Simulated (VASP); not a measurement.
Computed with modified Becke-Johnson potential (mBJ), VASP's PBE PAW potentials (set 64) (plane waves; VASP).

Input for VASP

**POSCAR**
```
ZnS
1
    5.1892242138     0.0000000000     0.0000000000
    0.0000000000     3.6749559523     0.0000000000
    0.0000000000     0.0000000000     3.8910405931
Zn S
2 2
Direct
  0.0059179453   0.0000000000   0.0000000000
  0.5059179453   0.5000000000   0.5000000000
  0.2440820547   0.0000000000   0.5000000000
  0.7440820547   0.5000000000   0.0000000000
```

File KPOINTS_OPT:
```
k-points along high-symmetry lines
15
Line-mode
Reciprocal
  0.000000   0.000000   0.000000 ! GAMMA
  0.500000   0.500000   0.000000 ! S

  0.000000   0.000000   0.000000 ! GAMMA
  0.000000   0.000000   0.500000 ! Z

  0.000000   0.000000   0.000000 ! GAMMA
  0.500000   0.000000   0.000000 ! X

  0.000000   0.000000   0.000000 ! GAMMA
  0.000000   0.500000   0.000000 ! Y

  0.000000   0.000000   0.000000 ! GAMMA
  0.500000   0.000000   0.500000 ! U

  0.000000   0.000000   0.000000 ! GAMMA
  0.000000   0.500000   0.500000 ! T

  0.500000   0.500000   0.000000 ! S
  0.500000   0.500000   0.500000 ! R

  0.000000   0.000000   0.500000 ! Z
  0.500000   0.500000   0.500000 ! R
```

### INCAR
```
! general
SYSTEM  = ZnS
PREC    = Accurate
ENCUT   = 400   ! plane-wave cut-off (eV)
LREAL   = .FALSE.
LASPH   = .TRUE.   ! aspherical one-centre terms

! electronic loop
EDIFF   = 1E-6
NELM    = 200   ! most electronic steps
ALGO    = Normal   ! blocked Davidson
LMAXMIX = 4
LMIXTAU = .TRUE.

! smearing
ISMEAR  = 0
SIGMA   = 0.05   ! width (eV)

! functional
METAGGA = MBJ

! ions
ISIF    = 0

! output
LWAVE   = .FALSE.
LCHARG  = .FALSE.
LORBIT  = 11   ! lm-projected
```

KPOINTS:
```
Regular mesh
0
G
  4 6 6
```

POTCAR, in this order: Zn S (PBE.64 set). Program: vasp_std. Read from the step before: WAVECAR.

The resulting files:

### OSZICAR
```
       N       E                     dE             d eps       ncg     rms          rms(c)
DAV:   1     0.259610774889E+03    0.25961E+03   -0.38809E+00  2762   0.368E+01    0.852E+00
DAV:   2     0.259117211577E+03   -0.49356E+00   -0.49476E+00  2548   0.251E+01    0.271E+01
DAV:   3     0.258610093630E+03   -0.50712E+00   -0.51751E-01  2196   0.584E+00    0.319E+01
DAV:   4     0.259437090183E+03    0.82700E+00   -0.64097E-01  2174   0.833E+00    0.186E+01
DAV:   5     0.261034211033E+03    0.15971E+01   -0.45410E-01  2128   0.608E+00    0.950E+00
DAV:   6     0.261310953820E+03    0.27674E+00   -0.40795E-02  2238   0.183E+00    0.951E+00
DAV:   7     0.260871098974E+03   -0.43985E+00   -0.52051E-02  2118   0.155E+00    0.134E+01
DAV:   8     0.262349449324E+03    0.14784E+01   -0.21478E-01  2272   0.580E+00    0.601E+00
DAV:   9     0.262199603398E+03   -0.14985E+00   -0.13047E-01  2168   0.428E+00    0.173E+00
DAV:  10     0.262393954673E+03    0.19435E+00   -0.74817E-03  2424   0.103E+00    0.464E-01
DAV:  11     0.262451421514E+03    0.57467E-01   -0.26278E-03  2418   0.452E-01    0.341E-01
DAV:  12     0.262508776557E+03    0.57355E-01   -0.15273E-03  2262   0.280E-01    0.274E-01
DAV:  13     0.262509848967E+03    0.10724E-02   -0.66930E-04  2414   0.324E-01    0.539E-01
DAV:  14     0.262578723709E+03    0.68875E-01   -0.70241E-04  2178   0.187E-01    0.235E-01
DAV:  15     0.262609327196E+03    0.30603E-01   -0.27503E-04  2430   0.144E-01    0.224E-01
DAV:  16     0.262615278732E+03    0.59515E-02   -0.75965E-05  2250   0.811E-02    0.251E-01
DAV:  17     0.262614165452E+03   -0.11133E-02   -0.16121E-05  2166   0.336E-02    0.227E-01
DAV:  18     0.262619556466E+03    0.53910E-02   -0.23202E-06  2028   0.156E-02    0.154E-01
DAV:  19     0.262626543039E+03    0.69866E-02   -0.14270E-06  1782   0.111E-02    0.633E-02
DAV:  20     0.262628522952E+03    0.19799E-02   -0.12292E-06  1404   0.113E-02    0.469E-02
DAV:  21     0.262630137858E+03    0.16149E-02   -0.72298E-07  1140   0.642E-03    0.184E-02
DAV:  22     0.262630878132E+03    0.74027E-03   -0.22958E-07  1290   0.673E-03    0.904E-03
DAV:  23     0.262630966161E+03    0.88029E-04   -0.99927E-08  1116   0.493E-03    0.505E-03
DAV:  24     0.262631072455E+03    0.10629E-03   -0.20223E-08  1110   0.172E-03    0.468E-03
DAV:  25     0.262631472013E+03    0.39956E-03   -0.11532E-08  1092   0.164E-03    0.166E-03
DAV:  26     0.262631542553E+03    0.70540E-04   -0.73101E-09  1092   0.870E-04    0.200E-03
DAV:  27     0.262631439103E+03   -0.10345E-03   -0.53419E-09  1080   0.566E-04    0.211E-04
DAV:  28     0.262631470228E+03    0.31125E-04   -0.28032E-09  1074   0.491E-04    0.797E-04
DAV:  29     0.262631436194E+03   -0.34035E-04   -0.41523E-10  1074   0.271E-04    0.548E-04
DAV:  30     0.262631420649E+03   -0.15544E-04   -0.16277E-10  1074   0.132E-04    0.335E-04
DAV:  31     0.262631387272E+03   -0.33378E-04   -0.89658E-11  1074   0.161E-04    0.588E-05
DAV:  32     0.262631389139E+03    0.18676E-05   -0.50311E-11  1074   0.594E-05    0.153E-05
DAV:  33     0.262631390138E+03    0.99847E-06   -0.58334E-12  1074   0.200E-05
   1 F= 0.26263139E+03 E0= 0.26263139E+03  d E =-.511646E-11
       N       E                     dE             ncg
       N       E                     dE             ncg
       N       E                     dE             ncg
```

File OUTCAR:
```
------------------------ aborting loop because EDIFF is reached ----------------------------------------
  volume of cell :       74.20
      direct lattice vectors                 reciprocal lattice vectors
     5.189224214  0.000000000  0.000000000     0.192707033  0.000000000  0.000000000
     0.000000000  3.674955952  0.000000000     0.000000000  0.272112105  0.000000000
     0.000000000  0.000000000  3.891040593     0.000000000  0.000000000  0.257000660
  FREE ENERGIE OF THE ION-ELECTRON SYSTEM (eV)
  ---------------------------------------------------
  free  energy   TOTEN  =       262.6313901377 eV

  energy  without entropy=      262.6313901377  energy(sigma->0) =      262.63139014

     CMBJ =    1.0000

     CMBJA=   -0.0120

     CMBJB=    1.0230

     CMBJE=    0.5000

    CMBJ =    1.2894

 total charge

# of ion       s       p       d       tot
------------------------------------------
    1        0.437   0.466   9.829  10.732
    2        0.437   0.466   9.829  10.732
    3        1.398   2.691   0.000   4.088
    4        1.398   2.691   0.000   4.088
--------------------------------------------------
tot          3.669   6.313  19.658  29.640
```
(Selected blocks of OUTCAR.)

File OUTCAR:
```
 val. band max:        3.0378077536   @ k =   0.0000   0.0000   0.0000

 cond. band min:       6.7777222148   @ k =   0.0000   0.0000   0.0000


 Fermi energy:         3.2467374519

 k-point     1 :       0.0000    0.0000    0.0000
  band No.  band energies     occupation
      1     -10.5536      2.00000
      2      -9.2896      2.00000
      3      -3.2393      2.00000
      4      -3.2114      2.00000
      5      -3.1995      2.00000
      6      -3.1874      2.00000
      7      -2.8389      2.00000
      8      -2.8042      2.00000
      9      -2.5157      2.00000
     10      -2.5101      2.00000
     11      -2.4238      2.00000
     12      -2.2917      2.00000
     13      -1.2178      2.00000
     14       0.2858      2.00000
     15       0.8953      2.00000
     16       2.7302      2.00000
     17       2.9595      2.00000
     18       3.0378      2.00000
     19       6.7777      0.00000
     20       6.9798      0.00000
     21       8.1963      0.00000
     22      10.0331      0.00000

 k-point     2 :       0.2500    0.0000    0.0000
  band No.  band energies     occupation
      1     -10.3920      2.00000
      2      -9.5028      2.00000
      3      -3.2299      2.00000
      4      -3.2190      2.00000
      5      -3.1938      2.00000
      6      -3.1598      2.00000
      7      -2.9087      2.00000
      8      -2.8937      2.00000
      9      -2.5278      2.00000
     10      -2.5023      2.00000
     11      -2.4801      2.00000
     12      -2.4372      2.00000
     13      -0.5321      2.00000
     14       0.6033      2.00000
     15       1.1774      2.00000
     16       2.1345      2.00000
     17       2.2928      2.00000
     18       2.6700      2.00000
     19       7.3592      0.00000
     20       7.7585      0.00000
     21       8.5227      0.00000
     22       9.7998      0.00000

 k-point     3 :       0.5000    0.0000    0.0000
  band No.  band energies     occupation
      1      -9.9719      2.00000
...
```

mBJ is a potential without an energy functional, so only the levels count.

The compound is ZnS in the zinc blende structure. This cell is a film held at an in-plane strain of -3 % and -3 %.
